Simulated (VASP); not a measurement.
Computed with revPBE GGA, VASP's PBE PAW potentials (set 64) (plane waves; VASP).

VASP input:

KPOINTS:
```
Automatic mesh
0
gamma
 6 6 3
0 0 0
```

INCAR:
```
ALGO=Normal
EDIFF=1E-7
EDIFFG=-0.01
ENCUT=520
GGA=RE
IBRION=2
ISIF=4
ISMEAR=0
LASPH=T
LCHARG=F
LMAXMIX=4
LREAL=F
LWAVE=F
NELM=100
NSW=30
PREC=Accurate
SIGMA=0.05
SYSTEM=PbI2
```

**POSCAR**
```
PbI2
1
    2.3360095533    -4.0460874093     0.0000000000
    2.3360095533     4.0460874093     0.0000000000
    0.0000000000     0.0000000000     8.8740716689
Pb I
1 2
Direct
  0.0000000000   0.0000000000   0.0000000000
  0.3333330000   0.6666670000   0.2034649358
  0.6666670000   0.3333330000   0.7965350642
```

POTCAR, in this order: Pb_d I (PBE.64 set). Program: vasp_std.

What VASP printed:

OSZICAR:
```
...
DAV:   4    -0.794854391075E+01    0.63515E-04   -0.14869E-04   736   0.991E-02    0.257E-02
DAV:   5    -0.794853764490E+01    0.62659E-05   -0.33952E-05   734   0.419E-02    0.823E-03
DAV:   6    -0.794853600500E+01    0.16399E-05   -0.18381E-06   870   0.113E-02    0.716E-03
DAV:   7    -0.794853476777E+01    0.12372E-05   -0.98725E-07   694   0.555E-03    0.108E-03
DAV:   8    -0.794853464698E+01    0.12079E-06   -0.15110E-07   568   0.301E-03    0.123E-03
DAV:   9    -0.794853462324E+01    0.23743E-07   -0.10855E-07   530   0.225E-03
   2 F= -.79485346E+01 E0= -.79485346E+01  d E =-.818561E-02
       N       E                     dE             d eps       ncg     rms          rms(c)
DAV:   1    -0.795583708641E+01   -0.73024E-02   -0.32924E+00   612   0.849E+00    0.727E-01
DAV:   2    -0.796643372378E+01   -0.10597E-01   -0.13547E-01   638   0.239E+00    0.253E-01
DAV:   3    -0.796555634904E+01    0.87737E-03   -0.36622E-03   726   0.477E-01    0.194E-01
DAV:   4    -0.796501657290E+01    0.53978E-03   -0.13188E-03   728   0.257E-01    0.800E-02
DAV:   5    -0.796496241370E+01    0.54159E-04   -0.29026E-04   744   0.125E-01    0.243E-02
DAV:   6    -0.796495055919E+01    0.11855E-04   -0.17071E-05   848   0.348E-02    0.222E-02
DAV:   7    -0.796494138581E+01    0.91734E-05   -0.73336E-06   678   0.159E-02    0.387E-03
DAV:   8    -0.796493999475E+01    0.13911E-05   -0.18986E-06   728   0.921E-03    0.376E-03
DAV:   9    -0.796493969633E+01    0.29843E-06   -0.68743E-07   552   0.574E-03    0.115E-03
DAV:  10    -0.796493974059E+01   -0.44266E-07   -0.78066E-08   508   0.276E-03
   3 F= -.79649397E+01 E0= -.79649397E+01  d E =-.245907E-01
       N       E                     dE             d eps       ncg     rms          rms(c)
DAV:   1    -0.792582300841E+01    0.39117E-01   -0.13091E+01   612   0.168E+01    0.147E+00
DAV:   2    -0.796971588182E+01   -0.43893E-01   -0.56295E-01   658   0.477E+00    0.555E-01
DAV:   3    -0.796589266576E+01    0.38232E-02   -0.15068E-02   724   0.893E-01    0.434E-01
DAV:   4    -0.796384678043E+01    0.20459E-02   -0.50666E-03   764   0.427E-01    0.182E-01
DAV:   5    -0.796358744973E+01    0.25933E-03   -0.11017E-03   738   0.240E-01    0.451E-02
DAV:   6    -0.796355399134E+01    0.33458E-04   -0.78697E-05   844   0.772E-02    0.467E-02
DAV:   7    -0.796353129270E+01    0.22699E-04   -0.20336E-05   782   0.307E-02    0.908E-03
DAV:   8    -0.796352573591E+01    0.55568E-05   -0.99445E-06   650   0.200E-02    0.899E-03
DAV:   9    -0.796352506304E+01    0.67287E-06   -0.21679E-06   726   0.100E-02    0.478E-03
DAV:  10    -0.796352516901E+01   -0.10597E-06   -0.33304E-07   604   0.508E-03    0.391E-03
DAV:  11    -0.796352531912E+01   -0.15011E-06   -0.54261E-08   366   0.201E-03    0.584E-04
DAV:  12    -0.796352535258E+01   -0.33462E-07   -0.18102E-08   340   0.167E-03
   4 F= -.79635254E+01 E0= -.79635254E+01  d E =-.231763E-01
       N       E                     dE             d eps       ncg     rms          rms(c)
DAV:   1    -0.795986234150E+01    0.36630E-02   -0.35617E+00   612   0.883E+00    0.813E-01
DAV:   2    -0.797119504835E+01   -0.11333E-01   -0.14760E-01   642   0.245E+00    0.257E-01
DAV:   3    -0.797037767149E+01    0.81738E-03   -0.37681E-03   734   0.490E-01    0.194E-01
DAV:   4    -0.796978481744E+01    0.59285E-03   -0.12965E-03   812   0.284E-01    0.788E-02
DAV:   5    -0.796975101899E+01    0.33798E-04   -0.30878E-04   706   0.135E-01    0.208E-02
DAV:   6    -0.796973988141E+01    0.11138E-04   -0.22578E-05   784   0.386E-02    0.169E-02
DAV:   7    -0.796973568607E+01    0.41953E-05   -0.59474E-06   724   0.160E-02    0.513E-03
DAV:   8    -0.796973389035E+01    0.17957E-05   -0.26308E-06   620   0.148E-02    0.260E-03
DAV:   9    -0.796973362238E+01    0.26797E-06   -0.12755E-06   704   0.642E-03    0.111E-03
DAV:  10    -0.796973353038E+01    0.92000E-07   -0.98725E-08   468   0.329E-03
   5 F= -.79697335E+01 E0= -.79697335E+01  d E =-.293845E-01
       N       E                     dE             d eps       ncg     rms          rms(c)
DAV:   1    -0.798128722859E+01   -0.11554E-01   -0.62321E-01   618   0.563E+00    0.537E-01
DAV:   2    -0.797572539019E+01    0.55618E-02   -0.21781E-02   676   0.136E+00    0.295E-01
DAV:   3    -0.797232319377E+01    0.34022E-02   -0.48007E-03   724   0.501E-01    0.135E-01
DAV:   4    -0.797176116564E+01    0.56203E-03   -0.11284E-03   864   0.286E-01    0.260E-02
DAV:   5    -0.797171485283E+01    0.46313E-04   -0.98541E-05   836   0.836E-02    0.202E-02
DAV:   6    -0.797169237320E+01    0.22480E-04   -0.26020E-05   718   0.349E-02    0.516E-03
DAV:   7    -0.797168890858E+01    0.34646E-05   -0.69284E-06   706   0.181E-02    0.530E-03
DAV:   8    -0.797168884018E+01    0.68394E-07   -0.23906E-06   686   0.109E-02    0.699E-04
DAV:   9    -0.797168889975E+01   -0.59563E-07   -0.17106E-07   596   0.316E-03
   6 F= -.79716889E+01 E0= -.79716889E+01  d E =-.195537E-02
       N       E                     dE             d eps       ncg     rms          rms(c)
DAV:   1    -0.799270751129E+01   -0.21019E-01   -0.12632E+00   616   0.805E+00    0.763E-01
DAV:   2    -0.798143899796E+01    0.11269E-01   -0.43823E-02   692   0.192E+00    0.421E-01
DAV:   3    -0.797450843030E+01    0.69306E-02   -0.97078E-03   700   0.666E-01    0.193E-01
DAV:   4    -0.797339899064E+01    0.11094E-02   -0.23541E-03   872   0.369E-01    0.378E-02
DAV:   5    -0.797330894430E+01    0.90046E-04   -0.18467E-04   794   0.109E-01    0.289E-02
DAV:   6    -0.797326814503E+01    0.40799E-04   -0.49279E-05   712   0.462E-02    0.752E-03
DAV:   7    -0.797326217668E+01    0.59683E-05   -0.14044E-05   700   0.262E-02    0.748E-03
DAV:   8    -0.797326225816E+01   -0.81471E-07   -0.51991E-06   684   0.165E-02    0.105E-03
DAV:   9    -0.797326233012E+01   -0.71964E-07   -0.33556E-07   652   0.474E-03
   7 F= -.79732623E+01 E0= -.79732623E+01  d E =-.352880E-02
       N       E                     dE             d eps       ncg     rms          rms(c)
DAV:   1    -0.805115649650E+01   -0.77894E-01   -0.51387E+00   614   0.165E+01    0.153E+00
DAV:   2    -0.800554637384E+01    0.45610E-01   -0.17508E-01   692   0.383E+00    0.847E-01
DAV:   3    -0.797710700976E+01    0.28439E-01   -0.41321E-02   698   0.130E+00    0.382E-01
DAV:   4    -0.797289081747E+01    0.42162E-02   -0.92934E-03   824   0.657E-01    0.798E-02
DAV:   5    -0.797253227519E+01    0.35854E-03   -0.67492E-04   820   0.198E-01    0.580E-02
DAV:   6    -0.797238737621E+01    0.14490E-03   -0.18083E-04   672   0.864E-02    0.147E-02
DAV:   7    -0.797237199533E+01    0.15381E-04   -0.55390E-05   742   0.464E-02    0.151E-02
DAV:   8    -0.797237383075E+01   -0.18354E-05   -0.16236E-05   668   0.325E-02    0.195E-03
DAV:   9    -0.797237421541E+01   -0.38465E-06   -0.21634E-06   786   0.114E-02    0.964E-04
DAV:  10    -0.797237428992E+01   -0.74518E-07   -0.16339E-07   544   0.271E-03
   8 F= -.79723743E+01 E0= -.79723743E+01  d E =-.264076E-02
       N       E                     dE             d eps       ncg     rms          rms(c)
DAV:   1    -0.800943405839E+01   -0.37060E-01   -0.22626E+00   618   0.113E+01    0.105E+00
DAV:   2    -0.798780882389E+01    0.21625E-01   -0.74573E-02   674   0.241E+00    0.563E-01
DAV:   3    -0.797552140964E+01    0.12287E-01   -0.16029E-02   694   0.858E-01    0.270E-01
DAV:   4    -0.797356100910E+01    0.19604E-02   -0.45974E-03   892   0.535E-01    0.474E-02
DAV:   5    -0.797356266217E+01   -0.16531E-05   -0.34996E-04   670   0.166E-01    0.369E-02
DAV:   6    -0.797356132648E+01    0.13357E-05   -0.87144E-05   636   0.686E-02    0.106E-02
DAV:   7    -0.797356076720E+01    0.55928E-06   -0.22793E-05   692   0.414E-02    0.891E-03
DAV:   8    -0.797356155187E+01   -0.78467E-06   -0.79596E-06   638   0.203E-02    0.159E-03
DAV:   9    -0.797356160223E+01   -0.50359E-07   -0.68334E-07   782   0.658E-03
   9 F= -.79735616E+01 E0= -.79735616E+01  d E =-.382807E-02
```

### OUTCAR
```
------------------------ aborting loop because EDIFF is reached ----------------------------------------
  FORCE on cell =-STRESS in cart. coord.  units (eV):
  Direction    XX          YY          ZZ          XY          YZ          ZX
  --------------------------------------------------------------------------------------
  Total        0.0997651      0.0997652      0.1031862      0.0000000      0.0000000      0.0000000
  in kB        0.9528546      0.9528547      0.9855292      0.0000000      0.0000000      0.0000000
  external PRESSURE =       0.9637462 kB  Pullay stress =       0.0000000 kB
  volume of cell :      167.75
      direct lattice vectors                 reciprocal lattice vectors
     2.375042548 -4.113694613  0.000000000     0.210522544 -0.121545240 -0.000000000
     2.375042548  4.113694613 -0.000000000     0.210522544  0.121545240 -0.000000000
     0.000000000 -0.000000000  8.584783853     0.000000000  0.000000000  0.116485169
  FREE ENERGIE OF THE ION-ELECTRON SYSTEM (eV)
  ---------------------------------------------------
  free  energy   TOTEN  =        -7.9735616022 eV

  energy  without entropy=       -7.9735616022  energy(sigma->0) =       -7.97356160

 reached required accuracy - stopping structural energy minimisation
```
(Selected blocks of OUTCAR.)

### CONTCAR
```
PbI2
   1.00000000000000
     2.3750425475736434   -4.1136946131264258    0.0000000000000000
     2.3750425475736434    4.1136946131264258   -0.0000000000000000
     0.0000000000000000   -0.0000000000000000    8.5847838527086289
  Pb              I
     1     2
Direct
     0.0000000000000000    0.0000000000000000    0.0000000000000000
     0.3333330000000032    0.6666669999999968    0.2157074480945354
     0.6666669999999968    0.3333330000000032    0.7842925519054645
```

Without a dispersion term in the relaxation, distances and binding between the weakly bound layers, chains or molecules are unreliable, and so is what depends on them.

The compound is PbI2 in the 1T layered structure. This cell is one point of a volume scan, at 0.94 of the reference volume. Symmetry was kept, so distortions that lower it aren't found.
